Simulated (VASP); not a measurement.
These are PBE GGA, VASP's PBE PAW potentials (set 64) (plane waves; VASP) values and carry that method's errors.

A VASP calculation is set up with these files.

**POSCAR**
```
K
1
   -2.6400000000     2.6400000000     2.6400000000
    2.6400000000    -2.6400000000     2.6400000000
    2.6400000000     2.6400000000    -2.6400000000
K
1
Direct
  0.0000000000   0.0000000000   0.0000000000
```

INCAR:
```
EDIFFG=-0.01
SYSTEM=K
LCHARG=.FALSE.
PREC=Accurate
ISIF=3
ALGO=Normal
NELM=100   # most electronic steps
NSW=60   # most ionic steps
IBRION=2
SIGMA=0.1   # width (eV)
LREAL=.FALSE.   # projection in real space or not
LASPH=.TRUE.
ISMEAR=1
LWAVE=.FALSE.
GGA=PE
EDIFF=1E-6
ENCUT=520   # plane-wave cut-off (eV)
```

**KPOINTS**
```
Automatic mesh
0
Gamma
9 9 9
0 0 0
```

POTCAR, in this order: K_sv (PBE.64 set). Program: vasp_std.

The run wrote:

### OUTCAR
```
 ion  position               nearest neighbor table
   1  0.000  0.000  0.000-
  LATTYP: Found a body centered cubic cell.
 ALAT       =     5.2800000000
 Subroutine PRICEL returns:
 Original cell was already a primitive cell.
 Subroutine GETGRP returns: Found 48 space group operations
The static configuration has the point symmetry O_h .
The dynamic configuration has the point symmetry O_h .
 Subroutine INISYM returns: Found 48 space group operations
 Subroutine IBZKPT returns following result:
 Found     35 irreducible k-points:

 Following reciprocal coordinates:
            Coordinates               Weight
  0.000000  0.000000  0.000000      1.000000
  0.111111  0.000000  0.000000     12.000000
  0.222222  0.000000  0.000000     12.000000
  0.333333  0.000000  0.000000     12.000000
  0.444444  0.000000  0.000000     12.000000
  0.111111  0.111111  0.000000     24.000000
  0.222222  0.111111  0.000000     48.000000
  0.333333  0.111111  0.000000     48.000000
  0.444444  0.111111  0.000000     24.000000
  0.222222  0.222222  0.000000     24.000000
  0.333333  0.222222  0.000000     48.000000
  0.333333  0.333333  0.000000      8.000000
  0.111111  0.111111  0.111111      8.000000
  0.222222  0.111111  0.111111     24.000000
  0.333333  0.111111  0.111111     24.000000
 -0.111111  0.111111  0.111111      6.000000
  0.222222  0.222222  0.111111     24.000000
  0.333333  0.222222  0.111111     24.000000
 -0.222222  0.222222  0.111111     24.000000
 -0.333333  0.333333  0.111111     24.000000
 -0.222222  0.333333  0.111111     24.000000
 -0.444444  0.444444  0.111111     24.000000
 -0.333333  0.444444  0.111111     48.000000
 -0.444444 -0.444444  0.111111     24.000000
 -0.333333 -0.444444  0.111111     24.000000
...
```

### OSZICAR
```
       N       E                     dE             d eps       ncg     rms          rms(c)
DAV:   1     0.446303774772E+02    0.44630E+02   -0.36578E+03   560   0.866E+02
DAV:   2     0.401112040406E+00   -0.44229E+02   -0.44015E+02   568   0.210E+02
DAV:   3    -0.102829601830E+01   -0.14294E+01   -0.14253E+01   928   0.341E+01
DAV:   4    -0.104961616620E+01   -0.21320E-01   -0.21294E-01   912   0.337E+00
DAV:   5    -0.104973583127E+01   -0.11967E-03   -0.11967E-03   912   0.198E-01    0.198E+00
DAV:   6    -0.104989320655E+01   -0.15738E-03   -0.14064E-03   960   0.284E-01    0.122E+00
DAV:   7    -0.105031156425E+01   -0.41836E-03   -0.28857E-03   872   0.409E-01    0.510E-02
DAV:   8    -0.105037094858E+01   -0.59384E-04   -0.12164E-04   864   0.149E-01    0.212E-02
DAV:   9    -0.105038667521E+01   -0.15727E-04   -0.12331E-05   840   0.351E-02    0.104E-02
DAV:  10    -0.105038532986E+01    0.13454E-05   -0.37335E-06   904   0.183E-02    0.117E-03
DAV:  11    -0.105038527099E+01    0.58871E-07   -0.41297E-08   520   0.224E-03
   1 F= -.10503853E+01 E0= -.10502464E+01  d E =-.105039E+01
```

### OUTCAR
```
------------------------ aborting loop because EDIFF is reached ----------------------------------------
  FORCE on cell =-STRESS in cart. coord.  units (eV):
  Direction    XX          YY          ZZ          XY          YZ          ZX
  --------------------------------------------------------------------------------------
  Total       -0.0046720     -0.0046720     -0.0046720      0.0000000      0.0000000      0.0000000
  in kB       -0.1017051     -0.1017051     -0.1017051      0.0000000      0.0000000      0.0000000
  external PRESSURE =      -0.1017051 kB  Pullay stress =       0.0000000 kB
  volume of cell :       73.60
      direct lattice vectors                 reciprocal lattice vectors
    -2.640000000  2.640000000  2.640000000     0.000000000  0.189393939  0.189393939
     2.640000000 -2.640000000  2.640000000     0.189393939  0.000000000  0.189393939
     2.640000000  2.640000000 -2.640000000     0.189393939  0.189393939  0.000000000
 POSITION                                       TOTAL-FORCE (eV/Angst)
 -----------------------------------------------------------------------------------
      0.00000      0.00000      0.00000        -0.000000     -0.000000     -0.000000
 -----------------------------------------------------------------------------------
    total drift:                               -0.000000     -0.000000      0.000000
  FREE ENERGIE OF THE ION-ELECTRON SYSTEM (eV)
  ---------------------------------------------------
  free  energy   TOTEN  =        -1.0503852710 eV

  energy  without entropy=       -1.0499687791  energy(sigma->0) =       -1.05024644

 reached required accuracy - stopping structural energy minimisation
```
(Selected blocks of OUTCAR.)

The compound is K in the bcc structure. The cell was free to relax, but the starting cell already met the stopping criterion, so the run ended after one ionic step with the lattice unchanged.
